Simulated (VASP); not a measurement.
# CaNiH3 in VASP: single point with LDA

Aim: the single point of CaNiH3 with LDA.

Everything below comes from runs of VASP 6.6.1. Logs are shortened: lines on timing, memory, paths and dates and some standing lists are left out, and cuts for length are marked.

**1. The slab as given**

The cell holds a slab with vacuum, 5 atoms: a = 3.593 Å, b = 3.581 Å, c = 18.826 Å, α = 90.00°, β = 90.00°, γ = 90.07°.

The cell was built by a generator and needn't be a form met in nature.

**2. Single point, LDA**

INCAR reads:

```
ALGO     = Normal         # electronic algorithm
DIPOL    = 0.5 0.5 0.506
EDIFF    = 1E-7           # SCF threshold, eV
EFIELD   = 0.169        
ENCUT    = 520            # plane-wave cutoff, eV
GGA      = CA             # functional
IDIPOL   = 3            
ISIF     = 2              # what is computed and relaxed
ISMEAR   = -1             # smearing method
LASPH    = True           # aspherical terms in the spheres
LCHARG   = True           # write CHGCAR
LDIPOL   = True         
LELF     = True           # ELF
LREAL    = False          # projectors in reciprocal space
LVACPOTAV= True         
LVHAR    = True         
LWAVE    = False          # write WAVECAR
NBANDS   = 20             # bands
NELM     = 100            # most SCF steps
PREC     = Accurate       # precision mode
SIGMA    = 0.1            # smearing width, eV
```

KPOINTS reads:

```
k-points
0
Gamma
  5 5 1
```

POSCAR reads:

```
CaNiH3
1.0
   -3.5929390000      0.0000000000      0.0000000000
    0.0041870000      3.5812440000      0.0000000000
    0.0000000000      0.0000000000    -18.8263774100
H Ca Ni
3 1 1
Direct
    0.9818290000      0.9827790000      0.4514941900
    0.9899540000      0.4928520000      0.5424183300
    0.5080060000      0.0030240000      0.5485058100
    0.4634680000      0.4844690000      0.4524249400
    0.9999820000      0.0181630000      0.5370375900
```

Potentials or basis: VASP PAW LDA potentials, release 64 (H, Ca_sv, Ni).

On the command line:

```bash
cat potpaw_LDA.64/H/POTCAR potpaw_LDA.64/Ca_sv/POTCAR potpaw_LDA.64/Ni/POTCAR > POTCAR
mpirun -np 1 vasp_std > vasp.out
```

OUTCAR:

```text
EDIFF = 1E-7
   ENCUT = 520
   GGA = CA
   ISIF = 2
   ISMEAR = -1
   LASPH = True
   LREAL = False
   NELM = 100
   PREC = Accurate

 ion  position               nearest neighbor table
   1  0.982  0.983  0.451-   5 1.62
   2  0.990  0.493  0.542-   5 1.70   5 1.88
   3  0.508  0.003  0.549-   5 1.78   5 1.84
   4  0.463  0.484  0.452-   5 2.84   5 3.00   5 3.01
   5  1.000  0.018  0.537-   1 1.62   2 1.70   3 1.78   3 1.84   2 1.88   4 2.84   4 3.00   4 3.01

  Warning from LATTYP: Monoclinic adjustment (A1->A3, A2->A1, A3->A2)!
  LATTYP: Found a simple monoclinic cell.
 ALAT       =     3.5812464476
 B/A-ratio  =     5.2569343343
 C/A-ratio  =     1.0032649393
 COS(beta)  =    -0.0011691460

  Lattice vectors:

 A1 = (   0.0041870000,   3.5812440000,   0.0000000000)
 A2 = (   0.0000000000,   0.0000000000, -18.8263774100)
 A3 = (  -3.5929390000,   0.0000000000,   0.0000000000)

Analysis of symmetry for initial positions (statically):
=====================================================================
 Subroutine PRICEL returns:
 Original cell was already a primitive cell.

 Routine SETGRP: Setting up the symmetry group for a
 simple monoclinic supercell.

 Subroutine GETGRP returns: Found  1 space group operations
 (whereof  1 operations were pure point group operations)
 out of a pool of  4 trial point group operations.

The static configuration has the point symmetry C_1 .

Analysis of symmetry for dynamics (positions and initial velocities):
=====================================================================
 An external electric field (EFIELD) may reduce the allowed symmetry operations
 Subroutine PRICEL returns:
 Original cell was already a primitive cell.

 Routine SETGRP: Setting up the symmetry group for a
 simple monoclinic supercell.

 Subroutine GETGRP returns: Found  1 space group operations
 (whereof  1 operations were pure point group operations)
 out of a pool of  4 trial point group operations.

The dynamic configuration has the point symmetry C_1 .

 Subroutine INISYM returns: Found  1 space group operations
 (whereof  1 operations are pure point group operations),
 and found     1 'primitive' translations

----------------------------------------------------------------------------------------

                                     Primitive cell

  volume of cell :     242.2426

  direct lattice vectors                    reciprocal lattice vectors
    -3.592939000  0.000000000  0.000000000    -0.278323679  0.000325401  0.000000000
     0.004187000  3.581244000  0.000000000     0.000000000  0.279232580  0.000000000
     0.000000000  0.000000000-18.826377410     0.000000000  0.000000000 -0.053116963

  length of vectors
     3.592939000  3.581246448 18.826377410     0.278323869  0.279232580  0.053116963

  position of ions in fractional coordinates (direct lattice)
     0.981829000  0.982779000  0.451494190
     0.989954000  0.492852000  0.542418330
     0.508006000  0.003024000  0.548505810
     0.463468000  0.484469000  0.452424940
     0.999982000  0.018163000  0.537037590

  ion indices of the primitive-cell ions
   primitive index   ion index
                 1           1
                 2           2
                 3           3
                 4           4
                 5           5

----------------------------------------------------------------------------------------

 KPOINTS: k-points

Automatic generation of k-mesh.
 Grid dimensions read from file:
 generate k-points for:    5    5    1

 Generating k-lattice:

  Cartesian coordinates                     Fractional coordinates (reciprocal lattice)
    -0.055664736  0.000065080  0.000000000     0.200000000  0.000000000  0.000000000
     0.000000000  0.055846516  0.000000000     0.000000000  0.200000000  0.000000000
     0.000000000  0.000000000 -0.053116963     0.000000000  0.000000000  1.000000000

  Length of vectors
     0.055664774  0.055846516  0.053116963

  Shift w.r.t. Gamma in fractional coordinates (k-lattice)
     0.000000000  0.000000000  0.000000000

 Subroutine IBZKPT returns following result:
 ===========================================

 Found     13 irreducible k-points:

 Following reciprocal coordinates:
            Coordinates               Weight
  0.000000  0.000000  0.000000      1.000000
  0.200000 -0.000000  0.000000      2.000000
  0.400000 -0.000000  0.000000      2.000000
  0.000000  0.200000  0.000000      2.000000
  0.200000  0.200000  0.000000      2.000000
  0.400000  0.200000  0.000000      2.000000
 -0.400000  0.200000  0.000000      2.000000
 -0.200000  0.200000  0.000000      2.000000
  0.000000  0.400000  0.000000      2.000000
  0.200000  0.400000  0.000000      2.000000
  0.400000  0.400000  0.000000      2.000000
 -0.400000  0.400000  0.000000      2.000000
 -0.200000  0.400000  0.000000      2.000000
   k-points           NKPTS =     13   k-points in BZ     NKDIM =     13   number of bands    NBANDS=     20
   number of dos      NEDOS =    301   number of ions     NIONS =      5
   total plane-waves  NPLWV = 109760
   dimension x,y,z NGX =    28 NGY =   28 NGZ =  140
   dimension x,y,z NGXF=    56 NGYF=   56 NGZF=  280
   ions per type =               3   1   1
   NGX,Y,Z   is equivalent  to a cutoff of  12.96, 13.00, 12.36 a.u.
   NGXF,Y,Z  is equivalent  to a cutoff of  25.91, 26.00, 24.73 a.u.
 SYSTEM =  unknown system
   PREC   = accura    normal or accurate (medium, high low for compatibility)
   ISTART =      0    job   : 0-new  1-cont  2-samecut
   ICHARG =      2    charge: 1-file 2-atom 10-const
   ISPIN  =      1    spin polarized calculation?
   LNONCOLLINEAR =      F non collinear calculations
   LSORBIT =      F    spin-orbit coupling
   LASPH  =      T    aspherical Exc in radial PAW
   ENCUT  =  520.0 eV  38.22 Ry    6.18 a.u.   6.68  6.66 35.00*2*pi/ulx,y,z
   NELM   =    100;   NELMIN=  2; NELMDL= -5     # of ELM steps
   EDIFF  = 0.1E-06   stopping-criterion for ELM
   LREAL  =      F    real-space projection
   EDIFFG = 0.1E-05   stopping-criterion for IOM
   NSW    =      0    number of steps for IOM
   IBRION =     -1    ionic relax: 0-MD 1-quasi-New 2-CG
   NFREE  =      0    steps in history (QN), initial steepest desc. (CG)
   ISIF   =      2    stress and relaxation
   ISYM   =      2    0-nonsym 1-usesym 2-fastsym
   POTIM  = 0.5000    time-step for ionic-motion
   TEBEG  =    0.0;   TEEND  =   0.0 temperature during run
   PSTRESS=    0.0 pullay stress
   NELECT =      23.0000    total number of electrons
   NUPDOWN=      -1.0000    fix difference up-down
   EMIN   =  10.00;   EMAX   =-10.00  energy-range for DOS
   EFERMI =   0.00;   METHOD = LEGACY
   ISMEAR =    -1;   SIGMA  =   0.10  broadening in eV -4-tet -1-fermi 0-gaus
   EFERMI_NEDOS =   21; number of points for ismear=-14 and -15
   IALGO  =     38    algorithm
   IMIX   =      4    mixing-type and parameters
     AMIX     =   0.40;   BMIX     =  1.00
     AMIX_MAG =   1.60;   BMIX_MAG =  1.00
  volume/ion in A,a.u.               =      48.45       326.95
  Fermi-wavevector in a.u.,A,eV,Ry     =   0.746851  1.411344  7.589144  0.557786
  Thomas-Fermi vector in A             =   1.842769
   LORBIT       =      0    0 simple, 1 ext, 2 COOP (PROOUT), +10 PAW based schemes
   GGA     = CA    functional components
   LHFCALC =     F    Hartree Fock is set to
   AEXX    =    0.0000 exact exchange contribution
   IVDW    =     0    specifies the selected vdW correction
   LEPSILON=     F    determine dielectric tensor
   LRPA    =     F    only Hartree local field effects (RPA)
 non-spin polarized calculation
  energy-cutoff  :      520.00
  volume of cell :      242.24
 maximum number of plane-waves:      6573
   NGX = 13   NGY = 13   NGZ = 71

 number of electron      23.0000009 magnetization

 dipolmoment           0.000000      0.000000     -0.234789 electrons x Angstroem

 Free energy of the ion-electron system (eV)
  ---------------------------------------------------
  ext. energy  EPLUGINS =         0.00000000
  ---------------------------------------------------
  free energy    TOTEN  =       -19.76527844 eV

  energy without entropy =      -19.70361729  energy(sigma->0) =      -19.73444787

 E-fermi :  -2.2983     XC(G=0):  -3.0877

 val. band max:       -2.3829898307   @ k =   0.4000  -0.0000   0.0000
 cond. band min:      -1.7765923190   @ k =   0.0000   0.0000   0.0000
 fundamental gap:      0.6063975117
 Fermi energy:        -2.2982799052

 k-point     1 :       0.0000    0.0000    0.0000
  band No.  band energies     occupation
      1     -43.2228      2.00000
      2     -24.5861      2.00000
      3     -24.4382      2.00000
      4     -24.4350      2.00000
      5      -9.7678      2.00000
      6      -7.1049      2.00000
[... 12 lines left out ...]
     19       2.1839      0.00000
     20       2.2057      0.00000

 k-point     2 :       0.2000   -0.0000    0.0000
  band No.  band energies     occupation
      1     -43.2172      2.00000
      2     -24.5773      2.00000
      3     -24.5111      2.00000
      4     -24.4291      2.00000
      5      -9.3451      2.00000
      6      -6.8710      2.00000
[... 12 lines left out ...]
     19       2.3725      0.00000
     20       2.5065      0.00000

 k-point     3 :       0.4000   -0.0000    0.0000
  band No.  band energies     occupation
      1     -43.2082      2.00000
      2     -24.6279      2.00000
      3     -24.5622      2.00000
      4     -24.4187      2.00000
      5      -8.4043      2.00000
      6      -6.4993      2.00000
[... 12 lines left out ...]
     19       2.8669      0.00000
     20       3.3449      0.00000

 k-point     4 :       0.0000    0.2000    0.0000
  band No.  band energies     occupation
      1     -43.2171      2.00000
      2     -24.5775      2.00000
      3     -24.5099      2.00000
      4     -24.4311      2.00000
      5      -9.3252      2.00000
      6      -6.8608      2.00000
[... 176 lines left out ...]
 k-point    12 :      -0.4000    0.4000    0.0000
  band No.  band energies     occupation
      1     -43.1937      2.00000
      2     -24.5973      2.00000
      3     -24.5941      2.00000
      4     -24.5412      2.00000
      5      -7.5423      2.00000
      6      -6.1009      2.00000
[... 12 lines left out ...]
     19       3.1986      0.00000
     20       4.0151      0.00000

 k-point    13 :      -0.2000    0.4000    0.0000
  band No.  band energies     occupation
      1     -43.2024      2.00000
      2     -24.6166      2.00000
      3     -24.5544      2.00000
      4     -24.4875      2.00000
      5      -7.9921      2.00000
      6      -6.4211      2.00000
[... 12 lines left out ...]
     19       3.1006      0.00000
     20       3.3165      0.00000

------------------------ aborting loop because EDIFF is reached ----------------------------------------

  FORCE on cell =-STRESS in cart. coord.  units (eV):
  Direction    XX          YY          ZZ          XY          YZ          ZX
  --------------------------------------------------------------------------------------
  -------------------------------------------------------------------------------------
  Total       -4.9271322     -4.5086171     -2.1699156     -0.0560873      0.2291900     -0.4495088
  in kB      -32.5877428    -29.8197103    -14.3516857     -0.3709581      1.5158485     -2.9730230
  external PRESSURE =     -25.5863796 kB  Pullay stress =       0.0000000 kB

 VOLUME and BASIS-vectors are now :
 -----------------------------------------------------------------------------
  energy-cutoff  :      520.00
  volume of cell :      242.24
      direct lattice vectors                 reciprocal lattice vectors
    -3.592939000  0.000000000  0.000000000    -0.278323679  0.000325401  0.000000000
     0.004187000  3.581244000  0.000000000     0.000000000  0.279232580  0.000000000
     0.000000000  0.000000000-18.826377410     0.000000000  0.000000000 -0.053116963

 POSITION                                       TOTAL-FORCE (eV/Angst)
 -----------------------------------------------------------------------------------
     -3.52354      3.51957     -8.50000        -0.004964      0.064269      0.205657
     -3.55478      1.76502    -10.21177        -0.043791      0.149050      0.110050
     -1.82522      0.01083    -10.32638         0.177178      0.082066      0.379071
     -1.66318      1.73500     -8.51752        -0.255980      0.099542     -1.474043
     -3.59280      0.06505    -10.11047         0.127557     -0.394928      0.779264
 -----------------------------------------------------------------------------------
    total drift:                               -0.000032     -0.000117      0.000201

  FREE ENERGIE OF THE ION-ELECTRON SYSTEM (eV)
  ---------------------------------------------------
  free  energy   TOTEN  =       -19.7652784443 eV

  energy  without entropy=      -19.7036172887  energy(sigma->0) =      -19.73444787
```

Run time: 1.7 min. Hardware: 1 thread of AMD EPYC 7R13 (Zen 3), shared host; peak memory 0.26 GiB.

Results:

| Item | Value |
| --- | --- |
| Free energy | -19.7653 eV |
| Largest force | 1.499 eV/Å |
| Band gap on the k mesh | none (metal or under the smearing width) |

Forces on the atoms (eV/Å):
```
H   -0.005  0.064  0.206
H   -0.044  0.149  0.110
H    0.177  0.082  0.379
Ca  -0.256  0.100 -1.474
Ni   0.128 -0.395  0.779
```
